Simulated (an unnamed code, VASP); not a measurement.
# HfTe2: VASP beside the unnamed code, part 2 of 2

Aim: how closely do two programs agree when they are given the same cell, functional and k mesh? Of the first pair: The structure shown is the start of the unnamed-code relaxation below; VASP solves that cell, so the two are compared at the walk's first step.

VASP 6.6.1 and the unnamed code.

So far. Step 4 (Differences): The forces differ by 4.4 meV/Å r.m.s., which is 8.9 % of the r.m.s. force of 0.049 eV/Å (both taken over all components). Where the cell holds vacuum, a pressure given here is an average over it and none of the material. Step 5 (unnamed code: relaxation, LDA): This is the run of step 2 again, met here at its other cell.

## (6) VASP: single point, LDA, relaxed cell, pair 2

Level of this step: LDA; plane waves and PAW (Hf_pv, Te) (VASP).

The same cell, functional (in two slightly different forms), mesh and smearing now go to VASP, with its own data sets.

INCAR

```
SYSTEM = HfTe2
PREC = Accurate
ENCUT = 400
EDIFF = 1E-06
NELM = 120
ISMEAR = 0
SIGMA = 0.02
LREAL = .FALSE.
ALGO = Normal
GGA = PW92
NBANDS = 17
LASPH = .TRUE.
LORBIT = 11
LWAVE = .FALSE.
LCHARG = .FALSE.
ISIF = 2
LDIPOL = .TRUE.
IDIPOL = 3
DIPOL = 0.5 0.5 0.323
LVHAR = .TRUE.
GGA_COMPAT = .FALSE.
EFERMI = MIDGAP
NELMDL = -8
KPAR = 2
```

POSCAR

```
HfTe2
1.0
    3.8019099727      0.0000000000      0.0000000000
   -1.9009549863      3.2925506192      0.0000000000
    0.0000000000      0.0000000000     31.0000000000
Hf Te
1 2
Direct
    0.3333333333      0.6666666667      0.3225806452
    0.6666666666      0.3333333334      0.3816277005
    0.6666666666      0.3333333334      0.2635335898
```

KPOINTS

```
Automatic mesh
0
Gamma
12 12 1
0 0 0
```

The projector-augmented-wave data sets are Hf_pv and Te (LDA family, release 64).

Run with:

```sh
mpirun -np 2 vasp_std
```

Numbers of over 12 decimals in the logs are rounded to 6 here.

Log:

```text
[banner, memory and clock lines left out]
running    2 mpi-ranks, on    1 nodes
[...]
[... a notice as in an earlier step ...]

 LDA part: xc-table for (Slater(with rela. corr.)+PW92), standard interpolation
 POSCAR, INCAR and KPOINTS ok, starting setup
[...]
entering main loop
       N       E                     dE             d eps       ncg     rms          rms(c)
DAV:   1     0.886610242941E+02    0.88661E+02   -0.79803E+03   798   0.733E+02
DAV:   2    -0.118077441094E+02   -0.10047E+03   -0.98943E+02   869   0.145E+02
DAV:   3    -0.208013363993E+02   -0.89936E+01   -0.89475E+01   946   0.435E+01
DAV:   4    -0.210585326586E+02   -0.25720E+00   -0.25685E+00  1026   0.802E+00
[...]
DAV:  26    -0.201134562236E+02   -0.13865E-05   -0.17775E-08   491   0.402E-04    0.331E-04
DAV:  27    -0.201134574601E+02   -0.12365E-05   -0.26262E-08   540   0.377E-04    0.924E-04
DAV:  28    -0.201134577566E+02   -0.29642E-06   -0.27362E-09   384   0.174E-04
   1 F= -.20113458E+02 E0= -.20113458E+02  d E =-.166649E-06
```

From OUTCAR (step 6):

```text
  Total       -0.0235219     -0.0235219      0.0339167     -0.0000000      0.0000000      0.0000000
  in kB       -0.0971153     -0.0971153      0.1400325     -0.0000000      0.0000000      0.0000000
  external PRESSURE =      -0.0180660 kB  Pullay stress =       0.0000000 kB

 POSITION                                       TOTAL-FORCE (eV/Angst)
 -----------------------------------------------------------------------------------
     -0.00000      2.19503     10.00000        -0.000000      0.000000     -0.000000
      1.90095      1.09752     11.83046         0.000000     -0.000000      0.014541
      1.90095      1.09752      8.16954         0.000000     -0.000000     -0.014541
 -----------------------------------------------------------------------------------
    total drift:                                0.000000     -0.000000      0.000025

  FREE ENERGIE OF THE ION-ELECTRON SYSTEM (eV)
  ---------------------------------------------------
  free  energy   TOTEN  =       -20.1134577566 eV

  energy  without entropy=      -20.1134575899  energy(sigma->0) =      -20.11345767

[... 1 part as in an earlier step ...]

[... 2 further parts left out ...]
[key lines of the parts left out:]
E-fermi :  -3.0780
```

The run ends at a pressure of 0.00 GPa, with forces up to 0.015 eV/Å.

## (7) Side by side

What differs besides the data sets and the points named for the pairs above, as far as they apply: the data sets hold 58 valence electrons in the unnamed code (on its PAW soft_1 files) and 22 in VASP. Total energies have different zeros and are not compared.

The two programs side by side:

```csv
quantity,unnamed code,VASP,difference
gap on the k mesh (eV),0.109,0.114,-0.005
```

The largest component of a force difference here is 17 meV/Å. A gap on the mesh is an upper bound, since the band edges may lie between its points; neither run holds spin-orbit coupling, which can move the band edges of a compound of Hf. Where the cell holds vacuum, a pressure given here is an average over it and none of the material.

## (8) the unnamed code: relaxation, LDA

This run makes the geometry at which the two programs are then compared.

The structure compared here is the end of the unnamed-code relaxation.

input.yaml

```yaml
crystal:
  lattice:
    - [3.8019099727, 0.0, 0.0]
    - [-1.9009549863, 3.2925506192, 0.0]
    - [0.0, 0.0, 31.0]
  atoms:
    - { symbol: Hf, position: [0.3333333333, 0.6666666667, 0.3225806452] }
    - { symbol: Te, position: [0.6666666667, 0.3333333333, 0.3816277005] }
    - { symbol: Te, position: [0.6666666667, 0.3333333333, 0.2635335898] }
  periodic: [true, true, false]
kpoints:
  mp_grid: { grid: [12, 12, 1] }
hamiltonian:
  xc: lda
  pseudopotentials: { kind: paw, paw: { folder: soft_1 }, xc_functional: pbe }
scf:
  occupations: { method: gaussian, width: 0.02 }
output:
  forces: true
  stress: true
  eigenvalues: true
  write_density: true
  write_potential: true
  elf: true
  volumetric_format: npy
relax:
  adjacent_minimum: "off"
  f_tol: 0.001
  max_steps: 60
  cell: { stress_2d_tol: 0.002 }
```

Run with:

```sh
dft run input.yaml --threads 4 --pin off --max-ram 16384MiB --backend cpu --events-out ev --progress --plain --runs-dir out
```

Log:

```text
[...]
Crystal: 3 atoms, lattice volume = 388.057 Å³
Basis set: ecut = 420 eV, 7615 PW (Γ)
Bands: 35, of which v1, the nominal top of the filled ones, is band 29 counted from 1 (28 counted from 0)
Symmetry: 12 space group operations
[...]
k-points: 19 of 144 (time reversal used)
[...]
--- Relaxed structure (3 steps of the walk, 2 accepted, 1 SCFs on fresh bases) ---
[...]
cell:  # Å, volume = 388.0596 Å³
    - [3.801921, -2.8867663233339622e-11, 0]
    - [-1.900960, 3.292560, 0]
    - [0, 0, 31.0]
  atoms:
    - { symbol: Hf, position: [0.333333, 0.666667, 0.322581] }
    - { symbol: Te, position: [0.666667, 0.333333, 0.381622] }
    - { symbol: Te, position: [0.666667, 0.333333, 0.263539] }
[key lines of the parts left out:]
SCF converged after 11 iterations
Free energy (F): -29133.849032 eV
Fermi energy:    -5.479579 eV
P = ½ c Tr σ = -0.0002 N/m
```

The job ended after 30 s (4 threads of Arm Neoverse V2, shared host; peak memory 0.74 GiB).

## (9) VASP: single point, LDA, relaxed cell, pair 3

The same cell, functional (in two slightly different forms), mesh and smearing now go to VASP, with its own data sets.

INCAR is that of step 6.

POSCAR

```
HfTe2
1.0
    3.8019208911      0.0000000000      0.0000000000
   -1.9009604455      3.2925600749      0.0000000000
    0.0000000000      0.0000000000     31.0000000000
Hf Te
1 2
Direct
    0.3333333333      0.6666666667      0.3225806452
    0.6666666666      0.3333333334      0.3816222871
    0.6666666666      0.3333333334      0.2635390032
```

KPOINTS is that of step 6.

Run with:

```sh
mpirun -np 2 vasp_std
```

Log:

```text
[... set-up lines as in an earlier step ...]
 entering main loop
       N       E                     dE             d eps       ncg     rms          rms(c)
DAV:   1     0.886644431356E+02    0.88664E+02   -0.79803E+03   798   0.733E+02
DAV:   2    -0.118073019151E+02   -0.10047E+03   -0.98946E+02   869   0.145E+02
DAV:   3    -0.208011627378E+02   -0.89939E+01   -0.89478E+01   946   0.435E+01
DAV:   4    -0.210583561589E+02   -0.25719E+00   -0.25685E+00  1026   0.802E+00
[...]
DAV:  26    -0.201134509387E+02   -0.13624E-05   -0.17643E-08   491   0.411E-04    0.289E-04
DAV:  27    -0.201134522100E+02   -0.12713E-05   -0.26593E-08   540   0.381E-04    0.937E-04
DAV:  28    -0.201134525077E+02   -0.29768E-06   -0.27129E-09   384   0.171E-04
   1 F= -.20113453E+02 E0= -.20113452E+02  d E =-.157761E-06
```

OUTCAR, selected parts (step 9):

```text
  Total       -0.0215003     -0.0215003      0.0412539     -0.0000000      0.0000000     -0.0000000
  in kB       -0.0887681     -0.0887681      0.1703247     -0.0000000      0.0000000     -0.0000000
  external PRESSURE =      -0.0024039 kB  Pullay stress =       0.0000000 kB

 POSITION                                       TOTAL-FORCE (eV/Angst)
 -----------------------------------------------------------------------------------
     -0.00000      2.19504     10.00000         0.000000      0.000000      0.000000
      1.90096      1.09752     11.83029        -0.000000      0.000000      0.016544
      1.90096      1.09752      8.16971         0.000000      0.000000     -0.016544
 -----------------------------------------------------------------------------------
    total drift:                                0.000000     -0.000000      0.000026

  FREE ENERGIE OF THE ION-ELECTRON SYSTEM (eV)
  ---------------------------------------------------
  free  energy   TOTEN  =       -20.1134525077 eV

  energy  without entropy=      -20.1134523499  energy(sigma->0) =      -20.11345243

[... 1 part as in an earlier step ...]

[... 2 further parts left out ...]
[key lines of the parts left out:]
E-fermi :  -3.0784
```

The run ends at a pressure of 0.00 GPa, with forces up to 0.017 eV/Å.

## (10) Differences

What differs besides the data sets and the points named for the pairs above, as far as they apply: the data sets hold 58 valence electrons in the unnamed code (on its PAW soft_1 files) and 22 in VASP; the cutoff is 420 eV in the unnamed code and 400 eV in VASP. Total energies have different zeros and are not compared.

The two programs side by side:

```csv
quantity,unnamed code,VASP,difference
gap on the k mesh (eV),0.110,0.114,-0.005
```

The largest component of a force difference here is 17 meV/Å. A gap on the mesh is an upper bound, since the band edges may lie between its points; neither run holds spin-orbit coupling, which can move the band edges of a compound of Hf. Where the cell holds vacuum, a pressure given here is an average over it and none of the material.

## (11) Results

```yaml
r_m_s_force_difference_single_point_lda_start_cell_pair_1: 4.4 meV/Å
difference_in_gap_on_the_k_mesh_single_point_lda_relaxed_cell_pair_2: -0.0045 eV
r_m_s_force_difference_single_point_lda_relaxed_cell_pair_2: 7.8 meV/Å
difference_in_gap_on_the_k_mesh_single_point_lda_relaxed_cell_pair_3: -0.0046 eV
r_m_s_force_difference_single_point_lda_relaxed_cell_pair_3: 7.8 meV/Å
```

In words: The r.m.s. force difference is 7.8 meV/Å (single point, LDA, relaxed cell, pair 3), within the 12 meV/Å picked in this series as the mark of a large difference. The data sets hold unlike numbers of valence electrons (58 in the unnamed code and 22 in VASP), so part of the differences may come from the potentials. How closely two codes agree says nothing of how well the functional describes the real material.

[Lines on the potential files, build, host, timing and source positions are cut from VASP's logs without a mark.]

[Logs are printed without paths, hosts, clocks, repeated set-up lines and the standing remarks that a program may print on its own settings, such as how far it seeks lower states.]

[Hosts, paths, dates, database ids (printed as entryN), source tags and the programs' standing remarks are cut or masked in the printed files.]

[VASP runs that did not converge can be left out without a line of their own.]
